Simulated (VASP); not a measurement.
# BiB: what each functional gives, and what it costs, part 6 of 8

How does the gap of BiB depend on the functional? The cell is invented: it takes the structure of COD entry 9008835, BP (space group 216 there), with some of its atoms replaced by other elements, volume scaled by an estimate. It may not be a known or stable phase. LASPH is on for some levels and off for others; the table marks which.

VASP 6.6.1, plane waves and PAW; the level of theory is named at each step.

Still holding for the runs below: The k-mesh is coarse for unscreened exact exchange, which converges slowly with it. Spin-orbit coupling is off here; with elements this heavy it splits and shifts levels by tenths of an eV or more.

So far, least gap on mesh and path (eV): step 4 (bands, level PBE, k 4×4×4) 0.147; step 7 (bands, level r2SCAN, k 4×4×4) 0.261; step 8 (bands, level TB-mBJ, k 4×4×4) 0.393; step 10 (bands, level HSE06, k 4×4×4) 0.848; step 12 (bands, level PBE0, k 4×4×4) 1.52. The relaxed cell has a = 5.523 Å (conventional setting).

**13. Bands with r2SCAN0, k 4×4×4**

This step: r2SCAN0; plane waves and PAW (Bi_d, B); invented cell (VASP 6.6.1).

r2SCAN0 replaces a quarter of the r2SCAN exchange by unscreened exact exchange.

INCAR

```
SYSTEM = BiB
PREC = Accurate
ENCUT = 420
EDIFF = 1E-06
NELM = 100
ISMEAR = 0
SIGMA = 0.02
LREAL = .FALSE.
ALGO = Normal
LHFCALC = .TRUE.
AEXX = 0.25
METAGGA = R2SCAN
LASPH = .TRUE.
NBANDS = 15
PRECFOCK = Fast
HFRCUT = -1
LORBIT = 11
LWAVE = .FALSE.
LCHARG = .FALSE.
KPAR = 4
```

POSCAR

```
BiB
1.0
    0.0000000000      2.7613761270      2.7613761270
    2.7613761270      0.0000000000      2.7613761270
    2.7613761270      2.7613761270      0.0000000000
Bi B
1 1
Direct
    0.2500000000      0.2500000000      0.2500000000
    0.0000000000      0.0000000000      0.0000000000
```

KPOINTS

```
Automatic mesh
0
Gamma
4 4 4
0 0 0
```

KPOINTS_OPT

```
Line mode
6
Line-mode
Reciprocal
  0.00000000   0.00000000   0.00000000 GAMMA
  0.50000000   0.00000000   0.50000000 X

  0.50000000   0.00000000   0.50000000 X
  0.50000000   0.25000000   0.75000000 W

  0.50000000   0.25000000   0.75000000 W
  0.37500000   0.37500000   0.75000000 K

  0.37500000   0.37500000   0.75000000 K
  0.00000000   0.00000000   0.00000000 GAMMA

  0.00000000   0.00000000   0.00000000 GAMMA
  0.50000000   0.50000000   0.50000000 L

  0.50000000   0.50000000   0.50000000 L
  0.62500000   0.25000000   0.62500000 U

  0.62500000   0.25000000   0.62500000 U
  0.50000000   0.25000000   0.75000000 W

  0.50000000   0.25000000   0.75000000 W
  0.50000000   0.50000000   0.50000000 L

  0.50000000   0.50000000   0.50000000 L
  0.37500000   0.37500000   0.75000000 K

  0.62500000   0.25000000   0.62500000 U
  0.50000000   0.00000000   0.50000000 X
```

Potentials, in the order of the species: Bi_d and B (PBE family, release 64).

On the command line:

```console
$ mpirun -np 4 vasp_std
```

Numbers of over 12 decimals in the logs are rounded to 6 here.

The program printed:

```text
[banner, memory and clock lines left out]
running    4 mpi-ranks, on    1 nodes
[...]
[... a notice as in an earlier step ...]

 LDA part: xc-table for (None), standard interpolation
 found WAVECAR, reading the header
 POSCAR, INCAR and KPOINTS ok, starting setup
[...]
HFRCUT set to (new)   8.633085
 reading WAVECAR
 the WAVECAR file was read successfully
 initial charge from wavefunction
 entering main loop
       N       E                     dE             d eps       ncg     rms          rms(c)
DAV:   1    -0.529415851946E+02   -0.52942E+02   -0.63753E-01   240   0.893E+00    0.612E-01
DAV:   2    -0.529436595707E+02   -0.20744E-02   -0.35067E-02   337   0.125E+00    0.358E-01
DAV:   3    -0.529426600590E+02    0.99951E-03   -0.60034E-03   282   0.521E-01    0.190E-01
DAV:   4    -0.529431947075E+02   -0.53465E-03   -0.15552E-03   269   0.205E-01    0.117E-01
DAV:   5    -0.529432428489E+02   -0.48141E-04   -0.97817E-05   351   0.129E-01    0.738E-02
[...]
DAV:   8    -0.529432457062E+02   -0.29450E-05   -0.20140E-06   275   0.105E-02    0.162E-02
DAV:   9    -0.529432465913E+02   -0.88513E-06   -0.36352E-07   169   0.472E-03
   1 F= -.52943247E+02 E0= -.52943247E+02  d E =-.111345E-44
 Start KPOINTS_OPT (optional k-point list driver)
k-point batch [1-8\60]
       N       E                     dE             ncg
DAV:   1    -0.204274519254E+03   -0.31571E+04      240
DAV:   2    -0.144176489803E+04   -0.12375E+04      247
DAV:   3    -0.153567432287E+04   -0.93909E+02      310
DAV:   4    -0.153890985946E+04   -0.32355E+01      311
DAV:   5    -0.153898690006E+04   -0.77041E-01      346
DAV:   6    -0.153899090725E+04   -0.40072E-02      387
DAV:   7    -0.153899095218E+04   -0.44939E-04      339
DAV:   8    -0.153899095258E+04   -0.39774E-06      260
[...]
k-point batch [57-60\60]
       N       E                     dE             ncg
DAV:   1     0.220202735624E+04   -0.26116E+04      120
DAV:   2     0.160036069868E+04   -0.60167E+03      127
DAV:   3     0.156087285788E+04   -0.39488E+02      155
DAV:   4     0.155986051348E+04   -0.10123E+01      171
DAV:   5     0.155983730865E+04   -0.23205E-01      184
DAV:   6     0.155983654734E+04   -0.76132E-03      200
DAV:   7     0.155983653781E+04   -0.95240E-05      184
DAV:   8     0.155983653773E+04   -0.87168E-07      144
```

Run time: 2 min. Hardware: 4 MPI ranks of AMD EPYC 9R45, shared host; peak memory 0.58 GiB; 7.8 min of CPU time.

OUTCAR, selected parts (step 13):

```text
 POSITION                                       TOTAL-FORCE (eV/Angst)
 -----------------------------------------------------------------------------------
      1.38069      1.38069      1.38069        -0.000000      0.000000     -0.000000
      0.00000      0.00000      0.00000         0.000000     -0.000000      0.000000
 -----------------------------------------------------------------------------------
    total drift:                                0.000124      0.000150      0.000057

  FREE ENERGIE OF THE ION-ELECTRON SYSTEM (eV)
  ---------------------------------------------------
  free  energy   TOTEN  =       -52.9432465913 eV

  energy  without entropy=      -52.9432465913  energy(sigma->0) =      -52.94324659

[... 2 parts as in an earlier step ...]

[... 1 further part left out ...]
[key lines of the parts left out:]
E-fermi :   6.5032
```

The electronic bands at the labelled points (eV, zero at the valence-band top; v1 is the highest filled band, c1 the lowest empty one):

```
          point     v3     v2     v1    c1    c2     c3     c4
              Γ   0.00   0.00   0.00  1.55  4.13   4.13   4.13
0.40 of the way  -3.93  -1.99  -1.99  2.66  4.04   6.69   6.69
              X  -9.10  -3.94  -3.94  2.11  2.29  10.55  10.86
0.40 of the way  -9.00  -4.36  -4.21  2.93  3.03   9.67   9.68
              W  -8.77  -5.07  -4.65  5.05  5.53   6.65   7.60
0.40 of the way  -8.76  -5.25  -4.17  4.03  5.38   7.43   8.21
              K  -8.76  -5.44  -3.38  2.63  5.33   9.03   9.12
0.40 of the way  -6.76  -4.28  -1.58  3.41  6.11   6.16   6.43
              Γ   0.00   0.00   0.00  1.55  4.13   4.13   4.13
0.40 of the way  -4.16  -0.84  -0.84  2.19  5.10   5.10   5.85
              L  -8.81  -1.85  -1.85  1.64  5.69   5.69   7.92
0.40 of the way  -8.66  -3.62  -2.30  2.92  5.28   6.54   8.42
              U  -8.76  -5.44  -3.38  2.63  5.33   9.03   9.12
0.40 of the way  -8.76  -5.35  -3.80  3.32  5.36   8.03   8.65
              W  -8.77  -5.07  -4.65  5.05  5.53   6.65   7.60
0.40 of the way  -8.53  -4.96  -3.26  4.05  5.14   7.01   9.26
              L  -8.81  -1.85  -1.85  1.64  5.69   5.69   7.92
0.60 of the way  -8.55  -4.72  -2.71  3.05  5.73   7.42   8.23
              K  -8.76  -5.44  -3.38  2.63  5.33   9.03   9.12
      jump to U  -8.76  -5.44  -3.38  2.63  5.33   9.03   9.12
0.60 of the way  -9.05  -4.38  -3.85  2.26  2.92  10.06  10.46
              X  -9.10  -3.94  -3.94  2.11  2.29  10.55  10.86
```

Of the projections kept (Bi, B), the largest for each band there; the rest of the weight can lie on other orbitals:

```
point       v3       v2       v1       c1       c2       c3       c4
    Γ  Bi 0.51  Bi 0.51  Bi 0.51   B 0.61  Bi 0.78  Bi 0.78  Bi 0.78
    X   B 0.60  Bi 0.62  Bi 0.62  Bi 0.59  Bi 0.54   B 0.90   B 0.55
    W   B 0.63  Bi 0.69  Bi 0.61   B 0.70   B 0.69  Bi 0.66  Bi 0.99
    K   B 0.60  Bi 0.67  Bi 0.61  Bi 0.55   B 0.64  Bi 0.52  Bi 0.60
    Γ  Bi 0.51  Bi 0.51  Bi 0.51   B 0.61  Bi 0.78  Bi 0.78  Bi 0.78
    L  Bi 0.53  Bi 0.58  Bi 0.58   B 0.53  Bi 0.70  Bi 0.70   B 0.72
```

The electronic bands as a text plot (rows in eV, shown from -8.0 to 4.1 only):

```
    3.9 |++++++     +  +         ++                 +
    3.4 |                 ++++                  +    ++
    2.9 | +++  ++  +    ++    ++            ++++          ++++ +
    2.4 |    ++  ++             +  +++     +           + +    +++
    1.9 |      +++                    +++++             +
    1.4 |+                       ++
    0.8 |
    0.3 |
   -0.2 |*                      *****
   -0.7 | **                  ***    *
   -1.2 |                             **
   -1.7 | **                **     **   ***             *
   -2.2 |   *                   *          **          * **
   -2.7 |                 **  **           * *       *** * *
   -3.2 |    **          *                    **    *       **
   -3.7 |   *  ***      *                   *   *    **   *   ***
   -4.2 |         ***  *    **       *             *           **
   -4.7 |           ***       **             *   ** *      *
   -5.2 |             ******                  ******        ***
   -5.7 |
   -6.2 |    **                       **
   -6.7 |                   **
   -7.2 |
   -7.7 |
         Γ       X    W  K        Γ      L     U  W     L   K|U X
```

The gap is 1.55 eV, direct at Γ. Against PBE that is +1.41 eV; this run took 13 times the core time, on fewer points of the path.

**14. Bands with r2SCANh, k 4×4×4**

This step: r2SCANh; plane waves and PAW (Bi_d, B); invented cell (VASP 6.6.1).

r2SCANh replaces a tenth of the r2SCAN exchange by exact exchange. A prediction first. If the gap is linear in the share of exact exchange, r2SCAN (0.26 eV at 0) and r2SCAN0 (1.55 eV at 0.250) give a slope of 5.17 eV per unit share, so a share of 0.100 should give 0.78 eV.

Edit INCAR of step 13 so:

```diff
@@ -10,3 +10,3 @@
 LHFCALC = .TRUE.
-AEXX = 0.25
+AEXX = 0.1
 METAGGA = R2SCAN
```

POSCAR is that of step 13.

KPOINTS is that of step 13.

KPOINTS_OPT is that of step 13.

On the command line:

```console
$ mpirun -np 4 vasp_std
```

The program printed:

```text
[... set-up lines as in an earlier step ...]
 entering main loop
       N       E                     dE             d eps       ncg     rms          rms(c)
DAV:   1    -0.596237779377E+02   -0.59624E+02   -0.36616E-01   240   0.707E+00    0.488E-01
DAV:   2    -0.596208043436E+02    0.29736E-02   -0.13431E-02   282   0.110E+00    0.269E-01
DAV:   3    -0.596208143315E+02   -0.99879E-05   -0.27480E-03   289   0.374E-01    0.149E-01
DAV:   4    -0.596209310123E+02   -0.11668E-03   -0.20063E-04   283   0.863E-02    0.915E-02
DAV:   5    -0.596209452237E+02   -0.14211E-04   -0.27258E-05   374   0.473E-02    0.554E-02
DAV:   6    -0.596209506750E+02   -0.54513E-05   -0.54600E-06   360   0.246E-02    0.338E-02
DAV:   7    -0.596209530045E+02   -0.23296E-05   -0.15897E-06   260   0.124E-02    0.207E-02
DAV:   8    -0.596209538378E+02   -0.83325E-06   -0.47117E-07   177   0.710E-03
   1 F= -.59620954E+02 E0= -.59620954E+02  d E =-.151747E-14
 Start KPOINTS_OPT (optional k-point list driver)
k-point batch [1-8\60]
       N       E                     dE             ncg
DAV:   1    -0.185113697890E+03   -0.31380E+04      240
DAV:   2    -0.130195970213E+04   -0.11168E+04      247
DAV:   3    -0.138085913053E+04   -0.78899E+02      310
DAV:   4    -0.138327660036E+04   -0.24175E+01      341
DAV:   5    -0.138332585171E+04   -0.49251E-01      338
DAV:   6    -0.138332920511E+04   -0.33534E-02      402
DAV:   7    -0.138332923054E+04   -0.25432E-04      338
DAV:   8    -0.138332923085E+04   -0.31351E-06      282
[...]
k-point batch [57-60\60]
       N       E                     dE             ncg
DAV:   1     0.221622370794E+04   -0.25974E+04      120
DAV:   2     0.167451178848E+04   -0.54171E+03      127
DAV:   3     0.164054552198E+04   -0.33966E+02      155
DAV:   4     0.163971651326E+04   -0.82901E+00      179
DAV:   5     0.163970367766E+04   -0.12836E-01      176
DAV:   6     0.163970293710E+04   -0.74057E-03      208
DAV:   7     0.163970293184E+04   -0.52563E-05      176
DAV:   8     0.163970293179E+04   -0.51192E-07      144
```

Wall time 2 min (4 MPI ranks); peak memory 0.57 GiB; 7.8 min of CPU time.

From OUTCAR (step 14):

```text
 POSITION                                       TOTAL-FORCE (eV/Angst)
 -----------------------------------------------------------------------------------
      1.38069      1.38069      1.38069        -0.000000     -0.000000     -0.000000
      0.00000      0.00000      0.00000         0.000000      0.000000      0.000000
 -----------------------------------------------------------------------------------
    total drift:                                0.000122      0.000149      0.000059

  FREE ENERGIE OF THE ION-ELECTRON SYSTEM (eV)
  ---------------------------------------------------
  free  energy   TOTEN  =       -59.6209538378 eV

  energy  without entropy=      -59.6209538378  energy(sigma->0) =      -59.62095384

[... 2 parts as in an earlier step ...]

[... 1 further part left out ...]
[key lines of the parts left out:]
E-fermi :   6.7798
```

Electronic bands along the path, in eV, zero at the valence-band top; v1 is the highest filled band, c1 the lowest empty one:

```
          point     v3     v2     v1    c1    c2    c3    c4
              Γ   0.00   0.00   0.00  0.77  3.38  3.38  3.38
0.40 of the way  -3.82  -1.90  -1.90  1.95  3.24  5.85  5.85
              X  -8.61  -3.75  -3.75  1.44  1.59  9.58  9.82
0.40 of the way  -8.51  -4.16  -4.01  2.24  2.30  8.69  8.73
              W  -8.30  -4.84  -4.43  4.17  4.73  5.80  6.84
0.40 of the way  -8.29  -5.00  -3.99  3.27  4.54  6.55  7.39
              K  -8.30  -5.17  -3.21  1.92  4.48  8.07  8.21
0.40 of the way  -6.44  -4.11  -1.52  2.63  5.28  5.32  5.62
              Γ   0.00   0.00   0.00  0.77  3.38  3.38  3.38
0.40 of the way  -4.01  -0.81  -0.81  1.44  4.32  4.32  5.02
              L  -8.35  -1.76  -1.76  0.92  4.88  4.88  7.05
0.40 of the way  -8.21  -3.48  -2.19  2.18  4.49  5.71  7.49
              U  -8.30  -5.17  -3.21  1.92  4.48  8.07  8.21
0.40 of the way  -8.29  -5.09  -3.63  2.60  4.51  7.12  7.80
              W  -8.30  -4.84  -4.43  4.17  4.73  5.80  6.84
0.40 of the way  -8.09  -4.72  -3.13  3.26  4.38  6.10  8.31
              L  -8.35  -1.76  -1.76  0.92  4.88  4.88  7.05
0.60 of the way  -8.11  -4.50  -2.58  2.31  4.88  6.54  7.34
              K  -8.30  -5.17  -3.21  1.92  4.48  8.07  8.21
      jump to U  -8.30  -5.17  -3.21  1.92  4.48  8.07  8.21
0.60 of the way  -8.56  -4.18  -3.66  1.58  2.21  9.08  9.43
              X  -8.61  -3.75  -3.75  1.44  1.59  9.58  9.82
```

Of the projections kept (Bi, B), the largest for each band there; the rest of the weight can lie on other orbitals:

```
point       v3       v2       v1       c1       c2       c3       c4
    Γ   B 0.51   B 0.51   B 0.51   B 0.62  Bi 0.79  Bi 0.79  Bi 0.79
    X   B 0.60  Bi 0.61  Bi 0.61  Bi 0.59  Bi 0.52   B 0.90   B 0.55
    W   B 0.63  Bi 0.69  Bi 0.61   B 0.71   B 0.70  Bi 0.66  Bi 0.99
    K   B 0.60  Bi 0.67  Bi 0.61  Bi 0.54   B 0.65  Bi 0.52  Bi 0.62
    Γ   B 0.51   B 0.51   B 0.51   B 0.62  Bi 0.79  Bi 0.79  Bi 0.79
    L  Bi 0.53  Bi 0.57  Bi 0.57   B 0.54  Bi 0.70  Bi 0.70   B 0.73
```

The electronic bands as a text plot (rows in eV, shown from -8.0 to 3.4 only):

```
    3.1 |++++++     +  +         ++                 +
    2.7 |                   ++                  +    ++
    2.2 | ++   ++  +    + ++  ++            +++           +++  +
    1.7 |   +    ++      +      +  ++          +       +     ++++
    1.2 |    +++++                   +++   +             +
    0.8 |+                       ++     +++             +
    0.3 |
   -0.2 |*                      *****
   -0.7 | **                  ***    *
   -1.1 |                             **
   -1.6 | **                **     **   ***             *
   -2.1 |   *                   *          **          * **
   -2.5 |                 **  **           * *       *** * *
   -3.0 |    **          *                    **    *       **
   -3.5 |      **       *                   *   *         *   ***
   -4.0 |   *    ***   *    **       *             * **        **
   -4.4 |           ***       **             *   **        *
   -4.9 |            **** **                  * *****       * *
   -5.4 |                *                     *             *
   -5.9 |    **                       **
   -6.3 |                   **
   -6.8 |
   -7.3 |
   -7.8 |      **         **            *
         Γ       X    W  K        Γ      L     U  W     L   K|U X
```

The gap is 0.77 eV, direct at Γ. Against PBE that is +0.62 eV; this run took 13 times the core time, on fewer points of the path. The straight line predicted 0.78 eV, which is +0.01 eV off.

(Part 6 of 8 ends here.)

[Lines on the potential files, build, host, timing and source positions are cut from VASP's logs without a mark.]

[Logs are printed without paths, hosts, clocks, repeated set-up lines and the standing remarks that a program may print on its own settings, such as how far it seeks lower states.]

[Hosts, paths, dates, database ids (printed as entryN), source tags and the programs' standing remarks are cut or masked in the printed files.]

[A measured line is paired with the nearest computed mode of its activity, which favours agreement.]

[In band tables of VASP the shares of atoms and orbitals are scaled to a sum of 1 inside the atoms' spheres.]
